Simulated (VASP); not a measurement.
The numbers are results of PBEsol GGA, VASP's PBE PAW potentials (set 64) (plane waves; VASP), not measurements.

A VASP calculation is set up with these files.

**INCAR**
```
ALGO = Normal
EDIFF = 1E-6
EDIFFG = -0.01
ENCUT = 400
GGA = PS
IBRION = 2
ISIF = 3
ISMEAR = 1
ISPIN = 2
LASPH = .TRUE.
LCHARG = .FALSE.
LMAXMIX = 4
LORBIT = 10
LREAL = .FALSE.
LWAVE = .FALSE.
MAGMOM = -0.7
NELM = 100
NSW = 60
PREC = Accurate
SIGMA = 0.1
SYSTEM = Mn
```

File KPOINTS:
```
Automatic mesh
0
Gamma
17 17 17
0 0 0
```

### POSCAR
```
Mn
1
   -1.3779411898     1.3779411898     1.3779411898
    1.3779411898    -1.3779411898     1.3779411898
    1.3779411898     1.3779411898    -1.3779411898
Mn
1
Direct
  0.0000000000   0.0000000000   0.0000000000
```

POTCAR, in this order: Mn_pv (PBE.64 set). Program: vasp_std.

The run wrote:

OUTCAR:
```
 ion  position               nearest neighbor table
   1  0.000  0.000  0.000-
  LATTYP: Found a body centered cubic cell.
 ALAT       =     2.7558823796
 Subroutine PRICEL returns:
 Original cell was already a primitive cell.
 Subroutine GETGRP returns: Found 48 space group operations
The static configuration has the point symmetry O_h .
The dynamic configuration has the point symmetry O_h .
The overall configuration has the point symmetry O_h .
 Subroutine INISYM returns: Found 48 space group operations
 Subroutine IBZKPT returns following result:
 Found    165 irreducible k-points:

 Following reciprocal coordinates:
            Coordinates               Weight
  0.000000  0.000000  0.000000      1.000000
  0.058824  0.000000  0.000000     12.000000
  0.117647  0.000000  0.000000     12.000000
  0.176471  0.000000  0.000000     12.000000
  0.235294  0.000000  0.000000     12.000000
  0.294118  0.000000  0.000000     12.000000
  0.352941  0.000000  0.000000     12.000000
  0.411765  0.000000  0.000000     12.000000
  0.470588  0.000000  0.000000     12.000000
...
```

OSZICAR:
```
       N       E                     dE             d eps       ncg     rms          rms(c)
DAV:   1     0.578257515957E+02    0.57826E+02   -0.71621E+03  6838   0.140E+03
DAV:   2    -0.104789514955E+02   -0.68305E+02   -0.66003E+02  6664   0.305E+02
DAV:   3    -0.114059900472E+02   -0.92704E+00   -0.91748E+00  6970   0.441E+01
DAV:   4    -0.114123323126E+02   -0.63423E-02   -0.63421E-02  7088   0.354E+00
DAV:   5    -0.114124298398E+02   -0.97527E-04   -0.97527E-04  7104   0.431E-01    0.149E+01
DAV:   6    -0.964325928197E+01    0.17692E+01   -0.78999E+00  6732   0.524E+01    0.203E+00
DAV:   7    -0.960465320680E+01    0.38606E-01   -0.16054E-01  6784   0.728E+00    0.105E+00
DAV:   8    -0.959382211858E+01    0.10831E-01   -0.30380E-03  7014   0.815E-01    0.724E-01
DAV:   9    -0.959232468588E+01    0.14974E-02   -0.11294E-03  7030   0.553E-01    0.126E-01
DAV:  10    -0.959240014260E+01   -0.75457E-04   -0.20319E-04  6738   0.244E-01    0.794E-02
DAV:  11    -0.959250992913E+01   -0.10979E-03   -0.20000E-04  6692   0.168E-01    0.407E-02
DAV:  12    -0.959252140529E+01   -0.11476E-04   -0.46552E-05  6954   0.106E-01    0.182E-02
DAV:  13    -0.959253300077E+01   -0.11595E-04   -0.57038E-06  6638   0.357E-02    0.954E-03
DAV:  14    -0.959253261998E+01    0.38079E-06   -0.10944E-06  4320   0.141E-02
   1 F= -.95925326E+01 E0= -.95928321E+01  d E =-.959253E+01  mag=    -0.4398
       N       E                     dE             d eps       ncg     rms          rms(c)
DAV:   1    -0.980367575976E+01   -0.21114E+00   -0.27291E+00  6668   0.341E+01    0.427E+00
DAV:   2    -0.959922942325E+01    0.20445E+00   -0.90070E-01  6694   0.176E+01    0.110E+00
DAV:   3    -0.959197853226E+01    0.72509E-02   -0.20232E-02  6724   0.265E+00    0.518E-01
DAV:   4    -0.959054641199E+01    0.14321E-02   -0.75418E-04  6930   0.355E-01    0.373E-01
DAV:   5    -0.959035558953E+01    0.19082E-03   -0.57147E-04  6852   0.310E-01    0.319E-02
DAV:   6    -0.959034223709E+01    0.13352E-04   -0.12857E-05  6802   0.498E-02    0.192E-02
DAV:   7    -0.959032977483E+01    0.12462E-04   -0.12983E-06  4122   0.178E-02    0.483E-03
DAV:   8    -0.959032897505E+01    0.79979E-06   -0.44495E-07  3312   0.103E-02
   2 F= -.95903290E+01 E0= -.95904276E+01  d E =0.220364E-02  mag=    -0.3618
       N       E                     dE             d eps       ncg     rms          rms(c)
DAV:   1    -0.968331576523E+01   -0.92986E-01   -0.11598E+00  6658   0.226E+01    0.265E+00
DAV:   2    -0.959891688523E+01    0.84399E-01   -0.39606E-01  6676   0.116E+01    0.716E-01
DAV:   3    -0.959421474108E+01    0.47021E-02   -0.13579E-02  6650   0.217E+00    0.301E-01
DAV:   4    -0.959361879096E+01    0.59595E-03   -0.40776E-04  6910   0.284E-01    0.222E-01
DAV:   5    -0.959350722164E+01    0.11157E-03   -0.24659E-04  6876   0.211E-01    0.190E-02
DAV:   6    -0.959350430490E+01    0.29167E-05   -0.78356E-06  6794   0.462E-02    0.121E-02
DAV:   7    -0.959350549953E+01   -0.11946E-05   -0.65579E-07  3464   0.131E-02    0.297E-03
DAV:   8    -0.959350630678E+01   -0.80725E-06   -0.19401E-07  3300   0.670E-03
   3 F= -.95935063E+01 E0= -.95937565E+01  d E =-.973687E-03  mag=    -0.4182
```

**OUTCAR**
```
------------------------ aborting loop because EDIFF is reached ----------------------------------------
  FORCE on cell =-STRESS in cart. coord.  units (eV):
  Direction    XX          YY          ZZ          XY          YZ          ZX
  --------------------------------------------------------------------------------------
  Total       -0.0012383     -0.0012383     -0.0012383      0.0000000     -0.0000000      0.0000000
  in kB       -0.1914850     -0.1914850     -0.1914850      0.0000000     -0.0000000      0.0000000
  external PRESSURE =      -0.1914850 kB  Pullay stress =       0.0000000 kB
  volume of cell :       10.36
      direct lattice vectors                 reciprocal lattice vectors
    -1.373347181  1.373347181  1.373347181     0.000000000  0.364073999  0.364073999
     1.373347181 -1.373347181  1.373347181     0.364073999  0.000000000  0.364073999
     1.373347181  1.373347181 -1.373347181     0.364073999  0.364073999  0.000000000
 POSITION                                       TOTAL-FORCE (eV/Angst)
 -----------------------------------------------------------------------------------
      0.00000      0.00000      0.00000        -0.000000     -0.000000      0.000000
 -----------------------------------------------------------------------------------
    total drift:                                0.000000      0.000000      0.000000
  FREE ENERGIE OF THE ION-ELECTRON SYSTEM (eV)
  ---------------------------------------------------
  free  energy   TOTEN  =        -9.5935063068 eV

  energy  without entropy=       -9.5942570233  energy(sigma->0) =       -9.59375655

 total charge

# of ion       s       p       d       tot
------------------------------------------
    1        0.435   6.441   5.180  12.056

 magnetization (x)

# of ion       s       p       d       tot
------------------------------------------
    1        0.002   0.006  -0.423  -0.415

 reached required accuracy - stopping structural energy minimisation
```
(Selected blocks of OUTCAR.)

**CONTCAR**
```
Mn
   1.00000000000000
    -1.3733471806316320    1.3733471806316320    1.3733471806316320
     1.3733471806316320   -1.3733471806316320    1.3733471806316320
     1.3733471806316320    1.3733471806316320   -1.3733471806316320
  Mn
     1
Direct
     0.0000000000000000    0.0000000000000000    0.0000000000000000
```

**OUTCAR**
```
 val. band max:       11.2092388900   @ k =  -0.2353   0.2353   0.0588

 cond. band min:      11.2235442568   @ k =  -0.1765   0.1765   0.0588


 Fermi energy:        11.2154289741

 spin component 1

 k-point     1 :       0.0000    0.0000    0.0000
  band No.  band energies     occupation
      1     -36.3714      1.00000
      2     -36.3714      1.00000
      3     -36.3714      1.00000
      4       2.4046      1.00000
      5       9.7294      1.00000
      6       9.7294      1.00000
      7       9.7294      1.00000
      8      11.8279     -0.00000
      9      11.8279     -0.00000
     10      35.2503      0.00000

 k-point     2 :       0.0588    0.0000    0.0000
  band No.  band energies     occupation
      1     -36.4014      1.00000
      2     -36.3802      1.00000
      3     -36.3708      1.00000
      4       2.5652      1.00000
      5       9.6708      1.00000
      6       9.7208      1.00000
      7       9.8343      1.00000
      8      11.7632     -0.00000
      9      11.8327     -0.00000
     10      34.7857      0.00000

 k-point     3 :       0.1176    0.0000    0.0000
  band No.  band energies     occupation
      1     -36.4890      1.00000
      2     -36.4074      1.00000
      3     -36.3713      1.00000
      4       3.0327      1.00000
      5       9.5049      1.00000
      6       9.6765      1.00000
      7      10.1400      1.00000
      8      11.6140     -0.00000
      9      11.8472     -0.00000
     10      33.5103      0.00000

 k-point     4 :       0.1765    0.0000    0.0000
  band No.  band energies     occupation
      1     -36.6208      1.00000
      2     -36.4486      1.00000
      3     -36.3720      1.00000
      4       3.7587      1.00000
      5       9.2610      1.00000
      6       9.5679      1.00000
      7      10.6224      1.00000
      8      11.4915     -0.00033
      9      11.8764     -0.00000
     10      31.6222      0.00000
...
```

The structure comes from a measured Mn entry (Im-3m) of the Crystallography Open Database, whose conditions weren't checked. This run relaxes it. Symmetry was kept, so distortions that lower it aren't found. The start is the result of an earlier pass.
